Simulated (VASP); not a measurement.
Calculation: optB86b-vdW, VASP's PBE PAW potentials (set 64) (plane waves; VASP 6.6.1).

Input for VASP

INCAR:
```
AGGAC = 0.0
ALGO = Normal
EDIFF = 1E-7
ENCUT = 520
GGA = MK
ICHARG = 11
ISMEAR = 0
LASPH = .TRUE.
LCHARG = .FALSE.
LMAXMIX = 6
LORBIT = 11
LREAL = .FALSE.
LUSE_VDW = .TRUE.
LWAVE = .FALSE.
NELM = 100
PARAM1 = 0.1234
PARAM2 = 1.0
PREC = Accurate
SIGMA = 0.05
SYSTEM = IrO2
```

File KPOINTS:
```
k-points along high-symmetry lines
10
Line-mode
Reciprocal
  0.000000   0.000000   0.000000 ! GAMMA
  0.000000   0.500000   0.000000 ! X

  0.000000   0.500000   0.000000 ! X
  0.500000   0.500000   0.000000 ! M

  0.500000   0.500000   0.000000 ! M
  0.000000   0.000000   0.000000 ! GAMMA

  0.000000   0.000000   0.000000 ! GAMMA
  0.000000   0.000000   0.500000 ! Z

  0.000000   0.000000   0.500000 ! Z
  0.000000   0.500000   0.500000 ! R

  0.000000   0.500000   0.500000 ! R
  0.500000   0.500000   0.500000 ! A

  0.500000   0.500000   0.500000 ! A
  0.000000   0.000000   0.500000 ! Z

  0.000000   0.500000   0.000000 ! X
  0.000000   0.500000   0.500000 ! R

  0.500000   0.500000   0.000000 ! M
  0.500000   0.500000   0.500000 ! A
```

File POSCAR:
```
IrO2
1
    4.5113114047     0.0000000000     0.0000000000
    0.0000000000     4.5113114047     0.0000000000
    0.0000000000     0.0000000000     3.1877245677
Ir O
2 4
Direct
  0.0000000000   0.0000000000   0.0000000000
  0.5000000000   0.5000000000   0.5000000000
  0.3087027517   0.3087027517   0.0000000000
  0.8087027517   0.1912972483   0.5000000000
  0.1912972483   0.8087027517   0.5000000000
  0.6912972483   0.6912972483   0.0000000000
```

POTCAR, in this order: Ir O (PBE.64 set). Program: vasp_std. Read from the step before: CHGCAR.

The resulting files:

**OUTCAR**
```
 ion  position               nearest neighbor table
   1  0.000  0.000  0.000-   3 1.97   6 1.97   5 2.01   4 2.01   4 2.01   5 2.01
   2  0.500  0.500  0.500-   4 1.97   5 1.97   3 2.01   6 2.01   3 2.01   6 2.01
   3  0.309  0.309  0.000-   1 1.97   2 2.01   2 2.01
   4  0.809  0.191  0.500-   2 1.97   1 2.01   1 2.01
   5  0.191  0.809  0.500-   2 1.97   1 2.01   1 2.01
   6  0.691  0.691  0.000-   1 1.97   2 2.01   2 2.01
  LATTYP: Found a simple tetragonal cell.
 ALAT       =     4.5113114047
 C/A-ratio  =     0.7066070776
 Subroutine PRICEL returns:
 Original cell was already a primitive cell.
 Subroutine GETGRP returns: Found 16 space group operations
The static configuration has the point symmetry D_2h.
 The point group associated with its full space group is D_4h.
The dynamic configuration has the point symmetry D_2h.
 Subroutine INISYM returns: Found 16 space group operations
   k-points           NKPTS =     90   k-points in BZ     NKDIM =     90   number of bands    NBANDS=     25
   number of dos      NEDOS =    301   number of ions     NIONS =      6
   total plane-waves  NPLWV =  31104
   dimension x,y,z NGX =    36 NGY =   36 NGZ =   24
   dimension x,y,z NGXF=    72 NGYF=   72 NGZF=   48
   ions per type =               2   4
   PREC   = accura    normal or accurate (medium, high low for compatibility)
   ISTART =      0    job   : 0-new  1-cont  2-samecut
   ICHARG =     11    charge: 1-file 2-atom 10-const
   ISPIN  =      1    spin polarized calculation?
   LNONCOLLINEAR =      F non collinear calculations
   LSORBIT =      F    spin-orbit coupling
   INIWAV =      1    electr: 0-lowe 1-rand  2-diag
   ENCUT  =  520.0 eV  38.22 Ry    6.18 a.u.   8.39  8.39  5.93*2*pi/ulx,y,z
   NELM   =    100;   NELMIN=  2; NELMDL= -5     # of ELM steps
   EDIFF  = 0.1E-06   stopping-criterion for ELM
   LREAL  =      F    real-space projection
   NLSPLINE    = F    spline interpolate recip. space projectors
   LMAXMIX     =    6 max onsite mixed and CHGCAR
   VOSKOWN=      0    Vosko Wilk Nusair interpolation
   EDIFFG = 0.1E-05   stopping-criterion for IOM
   NSW    =      0    number of steps for IOM
   NBLOCK =      1;   KBLOCK =      1    inner block; outer block
...
```

**OSZICAR**
```
       N       E                     dE             d eps       ncg     rms          rms(c)
DAV:   1     0.466459451785E+03    0.46646E+03   -0.21663E+04  4500   0.167E+03
DAV:   2     0.170799703253E+02   -0.44938E+03   -0.43983E+03  4696   0.467E+02
DAV:   3    -0.299703005612E+02   -0.47050E+02   -0.45073E+02  6173   0.149E+02
DAV:   4    -0.316633592258E+02   -0.16931E+01   -0.16819E+01  5249   0.294E+01
DAV:   5    -0.317221635101E+02   -0.58804E-01   -0.58737E-01  6463   0.495E+00
DAV:   6    -0.317232493486E+02   -0.10858E-02   -0.10856E-02  5692   0.597E-01
DAV:   7    -0.317232819459E+02   -0.32597E-04   -0.32594E-04  6676   0.901E-02
DAV:   8    -0.317232826014E+02   -0.65550E-06   -0.65620E-06  5555   0.996E-03
DAV:   9    -0.317232826286E+02   -0.27137E-07   -0.26713E-07  4640   0.155E-03
   1 F= -.31723283E+02 E0= -.31721784E+02  d E =-.299823E-02
```

OUTCAR:
```
 val. band max:        5.9565836950   @ k =   0.3333   0.5000   0.0000

 cond. band min:       5.9798268253   @ k =   0.3889   0.3889   0.5000



 k-point     1 :       0.0000    0.0000    0.0000
  band No.  band energies     occupation
      1     -15.1412      2.00000
      2     -13.9424      2.00000
      3     -12.8965      2.00000
      4     -12.8965      2.00000
      5      -3.7965      2.00000
      6      -3.5526      2.00000
      7      -1.9706      2.00000
      8      -1.9706      2.00000
      9      -1.8789      2.00000
     10       0.7717      2.00000
     11       1.0775      2.00000
     12       1.0775      2.00000
     13       2.3574      2.00000
     14       3.0366      2.00000
     15       3.0366      2.00000
     16       3.3223      2.00000
     17       3.4650      2.00000
     18       3.4650      2.00000
     19       3.5506      2.00000
     20       3.6230      2.00000
     21       3.7146      2.00000
     22       6.5844      0.00000
     23       7.0688      0.00000
     24       9.9349      0.00000
     25       9.9537      0.00000

 k-point     2 :       0.0000    0.0556    0.0000
  band No.  band energies     occupation
      1     -15.1290      2.00000
      2     -13.9407      2.00000
      3     -12.9130      2.00000
      4     -12.9037      2.00000
      5      -3.7648      2.00000
      6      -3.5289      2.00000
      7      -1.9680      2.00000
      8      -1.9663      2.00000
      9      -1.8581      2.00000
     10       0.7587      2.00000
     11       1.0203      2.00000
     12       1.0388      2.00000
     13       2.2827      2.00000
     14       2.8933      2.00000
     15       2.9710      2.00000
     16       3.3736      2.00000
     17       3.4949      2.00000
     18       3.5377      2.00000
     19       3.6059      2.00000
     20       3.6521      2.00000
     21       3.7766      2.00000
     22       6.6402      0.00000
     23       7.0446      0.00000
     24       9.9212      0.00000
...
```

The density is held fixed in this step, so its total energy and stress have no physical meaning. Unless said otherwise, spin-orbit coupling is left out, though it shifts the bands of the heavy elements here.

The compound is IrO2 in the rutile structure. It was relaxed first.
